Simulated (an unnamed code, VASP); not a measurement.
## One calculation of TaMoSeS3 (an interface model), two programs

File INCAR:

```
  PREC = Accurate
  ENCUT = 520
  EDIFF = 1E-6
  ISMEAR = 0
  SIGMA = 0.04
  LREAL = False
  LASPH = True
  NELM = 100
  ALGO = Fast
  ISIF = 2
  LWAVE = False
  LCHARG = False
  LDIPOL = True
  IDIPOL = 3
  DIPOL = 0.5 0.5 0.499
  GGA = PS
  IVDW = 13
  IBRION = 2
  NSW = 90
  EDIFFG = -0.006
```

Contents of KPOINTS:

```
regular mesh
0
Gamma
  12 12 1
```

File POSCAR:

```
TaMoSeS3
1.0
    3.2356011554      0.0000000000      0.0000000000
   -1.6178005777      2.8021127575      0.0000000000
    0.0000000000      0.0000000000     24.5200000000
S Ta Mo Se
3 1 1 1
Selective dynamics
Direct
    0.6666670000      0.3333330000      0.3058727569  F F T
    0.6666670000      0.3333330000      0.4331158238  T T T
    0.6666670000      0.3333330000      0.5636215334  F F T
    0.3333330000      0.6666670000      0.3694942904  T T T
    0.3333330000      0.6666670000      0.6260195759  T T T
    0.6666670000      0.3333330000      0.6941272431  T T T
```

Input for the unnamed code:

```yaml
crystal:
  lattice:
    - [3.2356011554, 0.0, 0.0]
    - [-1.6178005777, 2.8021127575, 0.0]
    - [0.0, 0.0, 24.52]
  atoms:
    - { symbol: S, position: [0.666667, 0.333333, 0.3058727569] }
    - { symbol: Ta, position: [0.333333, 0.666667, 0.3694942904] }
    - { symbol: S, position: [0.666667, 0.333333, 0.4331158238] }
    - { symbol: S, position: [0.666667, 0.333333, 0.5636215334] }
    - { symbol: Mo, position: [0.333333, 0.666667, 0.6260195759] }
    - { symbol: Se, position: [0.666667, 0.333333, 0.6941272431] }
basis:
  ecutwfc: 420
kpoints:
  mp_grid: { grid: [12, 12, 1] }
hamiltonian:
  xc: pbesol
  dispersion: d4
  pseudopotentials: { kind: paw, paw: { folder: soft_1 } }
scf:
  occupations: { method: gaussian, width: 0.04 }
  n_extra_bands: 8
  max_iter: 160
output:
  forces: true
  eigenvalues: true
  write_density: true
  write_potential: true
  elf: true
  volumetric_format: npy
relax:
  adjacent_minimum: "off"
  f_tol: 0.006
  max_steps: 70
  constraints: [{ sites: [0, 3], fix: xy }]
efield:
  axis: 3
  dipole_correction: true
```

Alike in both runs: task relaxation of the atoms; functional PBEsol; dispersion D4; k mesh 12 × 12 × 1; occupations gaussian, width 0.04 eV; no spin polarisation.

```csv
,VASP,unnamed code
version,VASP 6.6.1,unnamed code
potentials or method,"VASP PAW PBE potentials, release 64 (S, Ta_pv, Mo_sv, Se)","scalar-relativistic, plane waves, PAW"
plane-wave cutoff (eV),520,420
valence electrons in the cell,49,61
```

|  | VASP | unnamed code | unnamed code less VASP |
| --- | --- | --- | --- |
| gap on the k mesh at the Fermi level, each at its own relaxed structure (eV) | none | none | - |
| energy change over the relaxation (meV/atom) | -4 | -3 | +0.3 |

A gap of «none» marks a metal or a gap that the smearing closes. The two sets of potentials don't hold the same shells in valence. The unnamed code warned: «pseudo_functional_mismatch».

 Spin-orbit coupling is left out, which matters for the levels of Ta.

Cost of the runs:

- unnamed code: 18 s of wall time on 2 threads of an AMD EPYC 9R45 (Zen 5), started by `dft run input.yaml --threads 2 --pin off --max-ram 5120MiB --backend cpu --events-out ev --progress --plain --runs-dir out`.

Each time is that of a single run on a shared host, so it is rough. The unnamed code's time covers its whole relaxation, of 4 steps. The unnamed code was a development build.
